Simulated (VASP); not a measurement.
VASP runs on Pd (fcc) share one base input (PBE GGA, plane waves, VASP's PBE PAW potentials (set 64)) and change the settings named in each case.

### KPOINTS
```
Automatic mesh
0
Gamma
15 15 15
0 0 0
```

INCAR:
```
LASPH=T   ! aspherical one-centre terms
ISIF=2
SYSTEM=Pd
ENCUT=400
EDIFF=1E-6
ALGO=Normal   ! blocked Davidson
NELM=100   ! most electronic steps
PREC=Accurate
ISMEAR=1
LREAL=F
LCHARG=F
GGA=PE
SIGMA=0.1
LMAXMIX=4
LWAVE=F
```

File POSCAR:
```
Pd
1
    0.0000000000     1.9198850000     1.9338420000
    1.9153160000     0.0000000000     1.9338420000
    1.9153160000     1.9198850000     0.0000000000
Pd
1
Direct
  0.0000000000   0.0000000000   0.0000000000
```

POTCAR, in this order: Pd (PBE.64 set). Program: vasp_std.

| change | E(σ→0) (eV/atom) | pressure (GPa) | plane waves |
|---|---|---|---|
| base run | -5.1763 | 14.07 | 274 |
| ENCUT = 150 | -3.9936 | -358.21 | 64 |
| ENCUT = 250 | -5.1737 | 10.64 | 138 |
| ENCUT = 300 | -5.1816 | 14.48 | 176 |
| ENCUT = 350 | -5.1764 | 13.46 | 220 |
| ENCUT = 500 | -5.1768 | 14.56 | 375 |
| ENCUT = 700 | -5.1774 | 14.73 | 612 |
| ENCUT = 800 | -5.1773 | 14.74 | 748 |

Left out are runs that ran out of time, are held back, or changed the cell or the kind of run, fixed moments of cells without a moment, rows past the twelfth, gaps on odd meshes, pressures of charged cells and columns that move by less than the noise.

The compound is Pd in the fcc structure. The cell was not relaxed at this level, it is distorted from the ideal structure.
